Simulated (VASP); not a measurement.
Input:

```
CrKF6
1.0
    3.64953     2.10705     2.36799
   -3.64953     2.10705     2.36799
    0.00000    -4.21411     2.36799
K Cr F
1 1 6
Cartesian
  0.00000   0.00000   0.00000
  0.00000   0.00000   3.55199
  1.16321   0.86050   2.52582
 -1.16321  -0.86050   4.57816
 -1.32682   0.57712   2.52582
  1.32682  -0.57712   4.57816
  0.16361  -1.43762   2.52582
 -0.16361   1.43762   4.57816
```

Computed with PBEsol GGA, VASP's PBE PAW potentials (set 64) (plane waves; VASP). Settings: 400 eV cut-off, 3×3×3 Γ-centred mesh, Fermi-Dirac smearing of 0.020 eV, potentials K_sv Cr_pv F.

At this cut-off the stress carries a Pulay error, which pulls relaxed volumes low. Energy and stress use the plane-wave basis of the starting cell, so the effective cut-off shifts with the volume and energy changes along the run include that shift. The run has a spin-polarised start. Other spin orders were not tried in this run.

Question: The ions, cell shape and volume are relaxed. Which structure does the run end with?

Answer: 
```
CrKF6
1.0
    3.49189     2.01604     2.27089
   -3.49189     2.01605     2.27089
    0.00000    -4.03209     2.27089
K Cr F
1 1 6
Cartesian
  0.00000   0.00000   0.00000
  0.00000   0.00000   3.40633
  1.00632   1.02307   2.37499
 -1.00632  -1.02307   4.43767
 -1.38916   0.35997   2.37499
  1.38916  -0.35997   4.43767
  0.38284  -1.38303   2.37499
 -0.38284   1.38303   4.43767
```
Space group R-3 (148), at a tolerance of 0.03 Å. The cell ends with 1.00 μB, on the sites 0.00 1.01 -0.01 -0.01 -0.01 -0.01 -0.01 -0.01 μB.

Question: How do energy and volume change from the first to the last step?

Answer: The energy (σ→0) changes by -53.5 meV/atom and the volume by -12.2 %, in 36 ionic steps. The table lists only the first 25; the last step ends at -43.3890 eV and 95.92 Å³.

| step | E(σ→0) (eV) | max force (eV/Å) | pressure (GPa) | volume (Å³) |
|---|---|---|---|---|
| 1 | -42.9614 | 0.085 | -9.87 | 109.26 |
| 2 | -42.8910 | 2.470 | 12.92 | 96.48 |
| 3 | -43.1567 | 0.982 | -0.31 | 103.22 |
| 4 | -43.3232 | 0.274 | -0.54 | 99.28 |
| 5 | -43.3422 | 0.089 | -0.54 | 97.36 |
| 6 | -43.3423 | 0.074 | -0.50 | 97.47 |
| 7 | -43.3439 | 0.086 | 0.74 | 96.69 |
| 8 | -43.3441 | 0.067 | 0.42 | 96.89 |
| 9 | -43.3462 | 0.053 | 0.21 | 96.81 |
| 10 | -43.3468 | 0.070 | 0.03 | 96.73 |
| 11 | -43.3481 | 0.038 | 0.28 | 96.72 |
| 12 | -43.3485 | 0.061 | 0.49 | 96.71 |
| 13 | -43.3491 | 0.049 | 0.16 | 96.88 |
| 14 | -43.3493 | 0.053 | -0.14 | 97.04 |
| 15 | -43.3497 | 0.054 | -0.14 | 97.05 |
| 16 | -43.3509 | 0.056 | -0.08 | 97.07 |
| 17 | -43.3531 | 0.062 | -0.12 | 97.11 |
| 18 | -43.3574 | 0.078 | -0.16 | 97.18 |
| 19 | -43.3648 | 0.100 | -0.34 | 97.32 |
| 20 | -43.3728 | 0.089 | -1.16 | 97.61 |
| 21 | -43.3733 | 0.089 | -1.14 | 97.58 |
| 22 | -43.3747 | 0.085 | -1.06 | 97.50 |
| 23 | -43.3773 | 0.080 | -0.92 | 97.34 |
| 24 | -43.3811 | 0.072 | -0.66 | 97.03 |
| 25 | -43.3813 | 0.063 | -0.28 | 96.39 |

The structure comes from a computed database's KCrF6 entry (R-3); how it stands against other phases isn't given here. This run relaxes it. Symmetry was kept, so distortions that lower it aren't found. The k-mesh is coarse (spacing up to 0.46 per Å, 2π included), so the numbers may not be converged in it. The run is one of a series of settings (EDIFFG = -0.01, IBRION = 2, ISIF = 3, NSW = 50 against the base run), some of them coarse on purpose.
